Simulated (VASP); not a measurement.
Runs of VASP 6.6.1 on CuW3. The structure is cubic, space group Fm-3m (No. 225). Conventional cell: a = 6.526 Å, b = 6.526 Å, c = 6.526 Å, α = 90.00°, β = 90.00°, γ = 90.00°. Around Cu (site symmetry m-3m) lie 8 W at 2.83 Å. W (site symmetry m-3m) is surrounded by 8 W at 2.83 Å. W (site symmetry -43m) has 4 Cu at 2.83 Å and 4 W at 2.83 Å as nearest neighbours. The cell was built by a generator and needn't be a form met in nature.

```csv
task,cell,k mesh,cutoff (eV),mesh quality,gap on the mesh (eV),pressure (GPa)
relaxation of cell and atoms,relaxed,4 × 4 × 4,600,coarse,none,0.0
single point,"Fm-3m, 15.27 Å³/atom",4 × 4 × 4,520,coarse,none,0.5
single point,"Fm-3m, 17.37 Å³/atom",6 × 6 × 6,520,not flagged,none,(a)
single point,"P6/mmm, 15.91 Å³/atom",6 × 6 × 4,520,coarse,none,54.8
```

Alike in all rows: level PBE; potentials or basis VASP PAW PBE potentials, release 64 (Cu, W_sv); no spin polarisation; smearing gaussian 0.1 eV.

Q: Fill in the values left out.

A: (a) -24.1.

Caveats: some runs use coarse meshes; so large a pressure means that the cell lies far from this level's equilibrium, or that cutoff or potentials fall short (some runs); the pressure on the cell as given is tens of GPa (some runs).

A k mesh can miss the band edges, and the runs leave out spin-orbit coupling on W.

A gap of «none» marks a metal or a gap under the smearing width.

Wall times with 4 atoms in the input: PBE single point (3 runs), 20 to 32 s each; PBE cell relaxation, 1.9 min. They ran on one MPI rank of Intel Xeon Platinum 8488C (Sapphire Rapids). Launch command: `mpirun -np 1 vasp_std > vasp.out`. Each time covers all that its run computed. The hosts were shared, so the times are rough.
